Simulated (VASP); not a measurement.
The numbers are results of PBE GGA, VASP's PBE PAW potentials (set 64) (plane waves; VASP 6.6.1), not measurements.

Input for VASP

### POSCAR
```
HgS
1.0
  2.2273050165  -3.8578050848   0.0000000000
  2.2273050165   3.8578050848   0.0000000000
  0.0000000000   0.0000000000   9.7441541055
Hg S
3 3
Cartesian
  1.6981785192  -2.9413311951   6.4961059851
  1.6981785192   2.9413311951   3.2480481204
  1.0582529951   0.0000000000   0.0000000000
  1.0061987924  -1.7427872648   1.6240289323
  1.0061987924   1.7427872648   8.1201251732
  2.4422124483  -0.0000000000   4.8720770527
```

INCAR:
```
ALGO=Normal
EDIFF=1E-7
ENCUT=400
GGA=PE
ISIF=2
ISMEAR=-5
LASPH=.TRUE.
LCHARG=.TRUE.
LEFG=.TRUE.
LMAXMIX=6
LORBIT=11
LREAL=.FALSE.
LWAVE=.FALSE.
NEDOS=601
NELM=100
PREC=Accurate
SYSTEM=HgS
```

File KPOINTS:
```
Automatic mesh
0
Gamma
7 7 3
0 0 0
```

POTCAR, in this order: Hg S (PBE.64 set). Program: vasp_std.

The run wrote:

File OSZICAR:
```
       N       E                     dE             d eps       ncg     rms          rms(c)
DAV:   1     0.338133257446E+03    0.33813E+03   -0.22018E+04  1280   0.123E+03
DAV:   2     0.550151103776E+01   -0.33263E+03   -0.32568E+03  1432   0.322E+02
DAV:   3    -0.152927307702E+02   -0.20794E+02   -0.20689E+02  1552   0.781E+01
DAV:   4    -0.155626573754E+02   -0.26993E+00   -0.26975E+00  1424   0.939E+00
DAV:   5    -0.155678951985E+02   -0.52378E-02   -0.52373E-02  1560   0.128E+00    0.158E+01
DAV:   6    -0.136882388485E+02    0.18797E+01   -0.52332E+00  1688   0.206E+01    0.123E+01
DAV:   7    -0.136998817219E+02   -0.11643E-01   -0.16320E+00  1512   0.582E+00    0.539E+00
DAV:   8    -0.136818038017E+02    0.18078E-01   -0.17904E-01  1424   0.348E+00    0.768E-01
DAV:   9    -0.136790619492E+02    0.27419E-02   -0.27014E-02  1480   0.147E+00    0.197E-01
DAV:  10    -0.136793534610E+02   -0.29151E-03   -0.15796E-03  1448   0.225E-01    0.168E-01
DAV:  11    -0.136794785728E+02   -0.12511E-03   -0.59680E-04  1464   0.170E-01    0.488E-02
DAV:  12    -0.136794959894E+02   -0.17417E-04   -0.10060E-04  1456   0.651E-02    0.314E-02
DAV:  13    -0.136794979071E+02   -0.19177E-05   -0.51716E-06  1568   0.167E-02    0.207E-02
DAV:  14    -0.136794965549E+02    0.13522E-05   -0.56440E-06  1552   0.189E-02    0.742E-03
DAV:  15    -0.136794967275E+02   -0.17256E-06   -0.18528E-06  1528   0.704E-03    0.213E-03
DAV:  16    -0.136794966384E+02    0.89044E-07   -0.88545E-08   824   0.207E-03
   1 F= -.13679497E+02 E0= -.13679497E+02  d E =0.000000E+00
```

OUTCAR:
```
------------------------ aborting loop because EDIFF is reached ----------------------------------------
  FORCE on cell =-STRESS in cart. coord.  units (eV):
  Direction    XX          YY          ZZ          XY          YZ          ZX
  --------------------------------------------------------------------------------------
  Total       -0.0268120     -0.0268120     -0.0247457      0.0000000     -0.0000000      0.0000000
  in kB       -0.2565343     -0.2565343     -0.2367643      0.0000000     -0.0000000      0.0000000
  external PRESSURE =      -0.2499443 kB  Pullay stress =       0.0000000 kB
  volume of cell :      167.45
      direct lattice vectors                 reciprocal lattice vectors
     2.227305016 -3.857805085  0.000000000     0.224486541 -0.129607378  0.000000000
     2.227305016  3.857805085  0.000000000     0.224486541  0.129607378  0.000000000
     0.000000000  0.000000000  9.744154105     0.000000000  0.000000000  0.102625635
  FREE ENERGIE OF THE ION-ELECTRON SYSTEM (eV)
  ---------------------------------------------------
  free  energy   TOTEN  =       -13.6794966384 eV

  energy  without entropy=      -13.6794966384  energy(sigma->0) =      -13.67949664

 total charge

# of ion       s       p       d       tot
------------------------------------------
    1        0.802   0.325   9.343  10.470
    2        0.802   0.325   9.343  10.470
    3        0.802   0.325   9.343  10.470
    4        1.353   2.304   0.000   3.656
    5        1.353   2.304   0.000   3.656
    6        1.353   2.304   0.000   3.656
--------------------------------------------------
tot          6.464   7.888  28.028  42.380
```
(Selected blocks of OUTCAR.)

Without a dispersion term in the relaxation, distances and binding between the weakly bound layers, chains or molecules are unreliable, and so is what depends on them.

The compound is HgS in the cinnabar structure. It was relaxed first, which changed the volume by +19 %.
